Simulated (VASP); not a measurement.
# RbSb2P2 (P4/mmm) in VASP: notebook

The runs below take RbSb2P2 through relaxation of cell and atoms, single point, with PBE.

Everything below comes from runs of VASP 6.6.1. Logs are shortened: lines on timing, memory, paths and dates and some standing lists are left out, and cuts for length are marked.

## Step 1: The crystal as given

It takes space group P4/mmm (No. 123, tetragonal). The conventional cell has a = 4.281 Å, b = 4.281 Å, c = 4.562 Å, α = 90.00°, β = 90.00°, γ = 90.00°. Rb (site symmetry 4/mmm) is surrounded by 8 Sb at 3.13 Å and 8 P at 3.22 Å. Around Sb (site symmetry mmm) lie 4 P at 2.44 Å. P (site symmetry 4mm) is surrounded by 2 P at 2.20 to 2.36 Å and 4 Sb at 2.44 Å.

The cell was built by a generator and needn't be a form met in nature.

## Step 2: Relaxation of cell and atoms, PBE

Input file INCAR:

```
PREC = Accurate
ENCUT = 600
EDIFF = 1E-6
ISMEAR = 0
SIGMA = 0.1
LREAL = F
LASPH = T
NELM = 80
ALGO = Normal
ISIF = 3
LWAVE = F
LCHARG = F
GGA = PE
IBRION = 2
NSW = 90
EDIFFG = -0.04
```

Input file KPOINTS:

```
regular mesh
0
Gamma
  4 4 4
```

Input file POSCAR:

```
RbSb2P2
1.0
    4.2805720000      0.0000000000      0.0000000000
    0.0000000000      4.2805720000      0.0000000000
    0.0000000000      0.0000000000      4.5619368800
Rb Sb P
1 2 2
Direct
    0.0000000000      0.0000000000      0.5000000000
    0.5000000000      0.0000000000      0.0000000000
    0.0000000000      0.5000000000      0.0000000000
    0.5000000000      0.5000000000      0.2588743500
    0.5000000000      0.5000000000      0.7411256500
```

Potentials or basis: VASP PAW PBE potentials, release 64 (Rb_sv, Sb, P).

Run with:

```bash
$ cat potpaw_PBE.64/Rb_sv/POTCAR potpaw_PBE.64/Sb/POTCAR potpaw_PBE.64/P/POTCAR > POTCAR
$ mpirun -np 1 vasp_std > vasp.out
```

OUTCAR:

```text
PREC = Accurate
   ENCUT = 600
   EDIFF = 1E-6
   ISMEAR = 0
   LREAL = F
   LASPH = T
   NELM = 80
   ISIF = 3
   GGA = PE
   IBRION = 2
   NSW = 90
   EDIFFG = -0.04

 ion  position               nearest neighbor table
   1  0.000  0.000  0.500-   2 3.13   3 3.13   2 3.13   3 3.13   3 3.13   3 3.13   2 3.13   2 3.13
                             5 3.22   5 3.22   4 3.22   4 3.22   5 3.22   4 3.22   4 3.22   5 3.22
   2  0.500  0.000  0.000-   4 2.44   5 2.44   4 2.44   5 2.44   3 3.03   3 3.03   3 3.03   3 3.03
                             1 3.13   1 3.13   1 3.13   1 3.13
   3  0.000  0.500  0.000-   4 2.44   5 2.44   4 2.44   5 2.44   2 3.03   2 3.03   2 3.03   2 3.03
                             1 3.13   1 3.13   1 3.13   1 3.13
   4  0.500  0.500  0.259-   5 2.20   5 2.36   2 2.44   3 2.44   2 2.44   3 2.44   1 3.22   1 3.22
                             1 3.22   1 3.22
   5  0.500  0.500  0.741-   4 2.20   4 2.36   3 2.44   2 2.44   2 2.44   3 2.44   1 3.22   1 3.22
                             1 3.22   1 3.22

  LATTYP: Found a simple tetragonal cell.
 ALAT       =     4.2805720000
 C/A-ratio  =     1.0657306734

  Lattice vectors:

 A1 = (   4.2805720000,   0.0000000000,   0.0000000000)
 A2 = (   0.0000000000,   4.2805720000,   0.0000000000)
 A3 = (   0.0000000000,   0.0000000000,   4.5619368800)

Analysis of symmetry for initial positions (statically):
=====================================================================
 Subroutine PRICEL returns:
 Original cell was already a primitive cell.

 Routine SETGRP: Setting up the symmetry group for a
 simple tetragonal supercell.

 Subroutine GETGRP returns: Found 16 space group operations
 (whereof 16 operations were pure point group operations)
 out of a pool of 16 trial point group operations.

The static configuration has the point symmetry D_4h.

Analysis of symmetry for dynamics (positions and initial velocities):
=====================================================================
 Subroutine PRICEL returns:
 Original cell was already a primitive cell.

 Routine SETGRP: Setting up the symmetry group for a
 simple tetragonal supercell.

 Subroutine GETGRP returns: Found 16 space group operations
 (whereof 16 operations were pure point group operations)
 out of a pool of 16 trial point group operations.

The dynamic configuration has the point symmetry D_4h.

 Subroutine INISYM returns: Found 16 space group operations
 (whereof 16 operations are pure point group operations),
 and found     1 'primitive' translations

----------------------------------------------------------------------------------------

                                     Primitive cell

  volume of cell :      83.5897

  direct lattice vectors                    reciprocal lattice vectors
     4.280572000  0.000000000  0.000000000     0.233613639  0.000000000  0.000000000
     0.000000000  4.280572000  0.000000000     0.000000000  0.233613639  0.000000000
     0.000000000  0.000000000  4.561936880     0.000000000  0.000000000  0.219205137

  length of vectors
     4.280572000  4.280572000  4.561936880     0.233613639  0.233613639  0.219205137

  position of ions in fractional coordinates (direct lattice)
     0.000000000  0.000000000  0.500000000
     0.500000000  0.000000000  0.000000000
     0.000000000  0.500000000  0.000000000
     0.500000000  0.500000000  0.258874350
     0.500000000  0.500000000  0.741125650

  ion indices of the primitive-cell ions
   primitive index   ion index
                 1           1
                 2           2
                 3           3
                 4           4
                 5           5

----------------------------------------------------------------------------------------

 KPOINTS: regular mesh

Automatic generation of k-mesh.
 Grid dimensions read from file:
 generate k-points for:    4    4    4

 Generating k-lattice:

  Cartesian coordinates                     Fractional coordinates (reciprocal lattice)
[... 48 lines left out ...]
   NGX = 17   NGY = 17   NGZ = 19

--------------------------------------- Ionic step        1  -------------------------------------------

 number of electron      29.0000001 magnetization

 Free energy of the ion-electron system (eV)
  ---------------------------------------------------
  ext. energy  EPLUGINS =         0.00000000
  ---------------------------------------------------
  free energy    TOTEN  =       -13.47069803 eV

  energy without entropy =      -13.45962855  energy(sigma->0) =      -13.46516329

 E-fermi :  11.3123     XC(G=0): -11.4837

 val. band max:       11.2833623696   @ k =   0.2500   0.2500   0.0000
 cond. band min:      11.3140494518   @ k =   0.5000   0.0000   0.0000
 fundamental gap:      0.0306870822
 Fermi energy:        11.3123155583

 k-point     1 :       0.0000    0.0000    0.0000
  band No.  band energies     occupation
      1     -16.4340      2.00000
      2      -6.0315      2.00000
      3      -1.5247      2.00000
      4      -1.0232      2.00000
      5      -1.0232      2.00000
      6       1.5392      2.00000
[... 10 lines left out ...]
     17      13.5394      0.00000
     18      13.7062      0.00000
[... 391 lines left out ...]
  energy  without entropy=      -13.4596285495  energy(sigma->0) =      -13.46516329

--------------------------------------- Ionic step        2  -------------------------------------------

 number of electron      28.9999997 magnetization

 E-fermi :   2.5531     XC(G=0):  -8.0705

 val. band max:        2.5483005087   @ k =   0.2500   0.0000   0.2500
 cond. band min:       2.5534934542   @ k =   0.2500   0.0000   0.2500
 fundamental gap:      0.0051929455
 Fermi energy:         2.5531209055

 k-point     1 :       0.0000    0.0000    0.0000
  band No.  band energies     occupation
      1     -24.3829      2.00000
      2      -8.5271      2.00000
      3      -8.4967      2.00000
      4      -8.4797      2.00000
      5      -8.4797      2.00000
      6      -5.9074      2.00000
[... 10 lines left out ...]
     17       2.6544      0.15220
     18       4.4064      0.00000
[... 426 lines left out ...]
  FREE ENERGIE OF THE ION-ELECTRON SYSTEM (eV)
  ---------------------------------------------------
  free  energy   TOTEN  =       -19.7420091881 eV

  energy  without entropy=      -19.7256494100  energy(sigma->0) =      -19.73382930

[... ionic steps 4 to 7 ...]

--------------------------------------- Ionic step        8  -------------------------------------------

 number of electron      29.0000001 magnetization

------------------------ aborting loop because EDIFF is reached ----------------------------------------

  FORCE on cell =-STRESS in cart. coord.  units (eV):
  Direction    XX          YY          ZZ          XY          YZ          ZX
  --------------------------------------------------------------------------------------
  -------------------------------------------------------------------------------------
  Total       -0.2030328     -0.2030328      0.2658911      0.0000000      0.0000000      0.0000000
  in kB       -2.4374730     -2.4374730      3.1921070      0.0000000      0.0000000      0.0000000
  external PRESSURE =      -0.5609463 kB  Pullay stress =       0.0000000 kB
[... 63 lines left out ...]
  energy  without entropy=      -19.8126951086  energy(sigma->0) =      -19.81968423

--------------------------------------- Ionic step       10  -------------------------------------------

 number of electron      28.9999998 magnetization

 Free energy of the ion-electron system (eV)
  ---------------------------------------------------
  ext. energy  EPLUGINS =         0.00000000
  ---------------------------------------------------
  free energy    TOTEN  =       -19.82877703 eV

  energy without entropy =      -19.81377272  energy(sigma->0) =      -19.82127487

 E-fermi :   5.2358     XC(G=0):  -9.3675

 val. band max:        5.1905706383   @ k =   0.5000   0.0000   0.0000
 cond. band min:       5.2753213699   @ k =   0.0000   0.0000   0.0000
 fundamental gap:      0.0847507316
 Fermi energy:         5.2357587302

 k-point     1 :       0.0000    0.0000    0.0000
  band No.  band energies     occupation
      1     -21.5764      2.00000
      2      -7.6322      2.00000
      3      -5.8497      2.00000
      4      -5.7629      2.00000
      5      -5.7629      2.00000
      6      -4.0435      2.00000
[... 10 lines left out ...]
     17       5.6661      0.00000
     18       7.6164      0.00000
[... 387 lines left out ...]
  FREE ENERGIE OF THE ION-ELECTRON SYSTEM (eV)
  ---------------------------------------------------
  free  energy   TOTEN  =       -19.8287770280 eV

  energy  without entropy=      -19.8137727166  energy(sigma->0) =      -19.82127487

 reached required accuracy - stopping structural energy minimisation
```

Run time: 2.7 min. Hardware: 1 thread of Intel Xeon Platinum 8488C (Sapphire Rapids), shared host; peak memory 0.22 GiB.

Results:

```
Free energy                            : -19.8288 eV
Relaxed volume                         : 26.71 Å³/atom
Relaxed cell                           : a = 4.955 Å, b = 4.955 Å, c = 5.440 Å, α = 90.00°, β = 90.00°, γ = 90.00°
Space group after relaxing (to 0.05 Å) : P4/mmm (No. 123)
Energy gained by relaxing              : 1271.6 meV/atom
Ionic steps                            : 10
Pressure after relaxing                : -0.1 GPa
Largest force after relaxing           : 0.006 eV/Å
Band gap on the k mesh                 : none (metal or under the smearing width)
```

Forces on the atoms (eV/Å):
```
Rb   0.000  0.000  0.000
Sb   0.000  0.000  0.000
Sb   0.000  0.000  0.000
P    0.000  0.000  0.006
P    0.000  0.000 -0.006
```

Stress tensor (GPa, compression positive):
```
-0.15  0.00  0.00
 0.00 -0.15  0.00
 0.00  0.00  0.04
```

Step by step:
```tsv
step	energy change (eV)	largest force (eV/Å)	pressure (GPa)	volume (Å³)
1	0.0000	3.3827	59.61	83.59
2	-4.8391	0.6399	-7.16	183.67
3	-6.2713	0.8082	0.25	132.34
4	-6.2745	0.7694	-0.66	135.06
5	-6.2750	0.7869	-0.27	133.87
6	-6.3243	0.5693	-0.07	133.10
7	-6.3500	0.0104	0.39	132.19
8	-6.3553	0.0214	-0.06	133.46
9	-6.3560	0.0235	-0.30	134.17
10	-6.3581	0.0057	-0.09	133.55
```

Final structure:
```cif
data_structure
_symmetry_space_group_name_H-M 'P 1'
_symmetry_Int_Tables_number 1
_cell_length_a 4.9547
_cell_length_b 4.9547
_cell_length_c 5.4403
_cell_angle_alpha 90.000
_cell_angle_beta 90.000
_cell_angle_gamma 90.000
_cell_volume 133.55
loop_
_atom_site_label
_atom_site_type_symbol
_atom_site_fract_x
_atom_site_fract_y
_atom_site_fract_z
_atom_site_occupancy
Rb1 Rb 0.00000 0.00000 0.50000 1
Sb1 Sb 0.50000 0.00000 0.00000 1
Sb2 Sb 0.00000 0.50000 0.00000 1
P1 P 0.50000 0.50000 0.29987 1
P2 P 0.50000 0.50000 0.70013 1
```

Levels at points of the mesh, in eV from the Fermi level:
| k point | band 11 | band 12 | band 13 | band 14 | band 15 | band 16 | band 17 | band 18 |
| --- | --- | --- | --- | --- | --- | --- | --- | --- |
| (0.00, 0.00, 0.00) | -3.29 | -0.32 | -0.32 | -0.12 | -0.12 | 0.04 | 0.43 | 2.38 |
| (0.50, 0.00, 0.00) | -2.66 | -1.95 | -0.85 | -0.81 | -0.14 | -0.05 | 1.11 | 2.39 |
| (0.50, 0.50, 0.00) | -2.90 | -2.90 | -1.59 | -1.59 | 2.25 | 2.67 | 3.21 | 4.20 |
| (0.00, 0.00, 0.50) | -3.45 | -2.51 | -2.51 | -0.96 | 0.04 | 0.84 | 0.84 | 1.48 |
| (0.50, 0.00, 0.50) | -2.92 | -2.71 | -1.09 | -0.42 | 0.05 | 0.25 | 1.21 | 1.88 |
| (0.50, 0.50, 0.50) | -3.20 | -2.31 | -0.59 | 1.30 | 1.30 | 2.17 | 2.17 | 2.40 |

Caveat: the k mesh is coarse (spacing up to 0.37 Å⁻¹), so the values aren't converged; the volume moved by over 15 % at a fixed basis, so the end points are rough.

[end of part 1 of 2]
